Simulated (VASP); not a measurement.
Method: PBE GGA, VASP's PBE PAW potentials (set 64) (plane waves; VASP).

The input files of a VASP run:

**INCAR**
```
LMAXMIX=4   # l cut-off of mixed one-centre charges
ENCUT=400   # plane-wave cut-off (eV)
SIGMA=0.1
LVHAR=.TRUE.
LREAL=.FALSE.   # projection in real space or not
ALGO=Normal   # blocked Davidson
LASPH=.TRUE.   # aspherical one-centre terms
ISMEAR=1   # Methfessel-Paxton
GGA=PE   # PBE
LCHARG=.FALSE.
NELM=100
LORBIT=11   # lm-projected
SYSTEM=TiSe2 monolayer
LWAVE=.FALSE.
PREC=Normal
EDIFF=1E-6   # SCF stop (eV)
NELMIN=4
```

POSCAR:
```
TiSe2 monolayer
1.0
  3.5395257634   0.0000000000   0.0000000000
 -1.7697628817   3.0653192755   0.0000000000
  0.0000000000   0.0000000000  21.1673755192
Se Ti
2 1
Direct
  0.6666670000   0.3333330000   0.4267295038
  0.3333330000   0.6666670000   0.5732704962
  0.0000000000   0.0000000000   0.5000000000
```

### KPOINTS
```
kpoints
0
gamma
  18 18 1
0 0 0
```

POTCAR, in this order: Se Ti_sv (PBE.64 set). Program: vasp_std. Read from the step before: WAVECAR.

What VASP printed:

**OSZICAR**
```
       N       E                     dE             d eps       ncg     rms          rms(c)
DAV:   1    -0.181925692023E+02   -0.18193E+02   -0.24148E-03  1208   0.765E-01    0.250E-02
DAV:   2    -0.181925753449E+02   -0.61425E-05   -0.52954E-04  1656   0.148E-01    0.360E-02
DAV:   3    -0.181925512567E+02    0.24088E-04   -0.17804E-04  1512   0.907E-02    0.304E-03
DAV:   4    -0.181925508386E+02    0.41803E-06   -0.50199E-06  1312   0.141E-02
   1 F= -.18192551E+02 E0= -.18192702E+02  d E =0.453910E-03
```

OUTCAR:
```
------------------------ aborting loop because EDIFF is reached ----------------------------------------
  FORCE on cell =-STRESS in cart. coord.  units (eV):
  Direction    XX          YY          ZZ          XY          YZ          ZX
  --------------------------------------------------------------------------------------
  Total       -0.0804409     -0.0804409     -0.0767026      0.0000000      0.0000000      0.0000000
  in kB       -0.5611768     -0.5611768     -0.5350971      0.0000000      0.0000000      0.0000000
  external PRESSURE =      -0.5524836 kB  Pullay stress =       0.0000000 kB
  volume of cell :      229.66
      direct lattice vectors                 reciprocal lattice vectors
     3.539525763  0.000000000  0.000000000     0.282523724  0.163115146  0.000000000
    -1.769762882  3.065319275  0.000000000     0.000000000  0.326230291  0.000000000
     0.000000000  0.000000000 21.167375519     0.000000000  0.000000000  0.047242512
  FREE ENERGIE OF THE ION-ELECTRON SYSTEM (eV)
  ---------------------------------------------------
  free  energy   TOTEN  =       -18.1925508386 eV

  energy  without entropy=      -18.1930047487  energy(sigma->0) =      -18.19270214

 total charge

# of ion       s       p       d       tot
------------------------------------------
    1        1.472   2.356   0.031   3.860
    2        1.472   2.356   0.031   3.860
    3        2.178   6.158   1.808  10.144
--------------------------------------------------
tot          5.122  10.871   1.871  17.863
```
(Selected blocks of OUTCAR.)

The cell is a sheet with vacuum, built from TiSe2 (1T layered).
